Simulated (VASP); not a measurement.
Computed with PBEsol GGA, VASP's PBE PAW potentials (set 64) (plane waves; VASP 6.6.1).

A VASP calculation is set up with these files.

File KPOINTS:
```
Automatic
0
G
10 10 10
```

POSCAR:
```
TmTe
1
    0.0000000000     2.9963264619     2.9963264619
    2.9963264619     0.0000000000     2.9963264619
    2.9963264619     2.9963264619     0.0000000000
Tm Te
1 1
Direct
  0.5000000000   0.5000000000   0.5000000000
  0.0000000000   0.0000000000   0.0000000000
```

### INCAR
```
SYSTEM = TmTe
PREC = Accurate
ENCUT = 480
EDIFF = 1E-7
NELM = 100
ALGO = Normal
LREAL = .FALSE.
LASPH = .TRUE.
ISMEAR = 1
SIGMA = 0.1
GGA = PS
LMAXMIX = 6
LWAVE = .FALSE.
LCHARG = .FALSE.
ISIF = 3
IBRION = 2
NSW = 40
EDIFFG = -0.01
PSTRESS = 50
```

POTCAR, in this order: Tm_3 Te (PBE.64 set). Program: vasp_std.

### Question
What will the output report for the number of irreducible k-points (NKPTS), number of bands (NBANDS), largest plane-wave count, number of space-group operations, FFT grid (NGX, NGY, NGZ)?

### Answer

number of irreducible k-points (NKPTS): 47
number of bands (NBANDS): 11
largest plane-wave count: 1307
number of space-group operations: 48
FFT grid (NGX, NGY, NGZ): 30 × 30 × 30

The structure comes from a computed database's TmTe entry (Fm-3m); how it stands against other phases isn't given here. This run relaxes it under an external pressure of 5 GPa. Symmetry was kept, so distortions that lower it aren't found. The electron count is odd and the run is not spin-polarised, which forces a metal. The 4f electrons are frozen in the core of the lanthanide potential, so 4f levels, which can set the real gap, and their magnetism are missing.
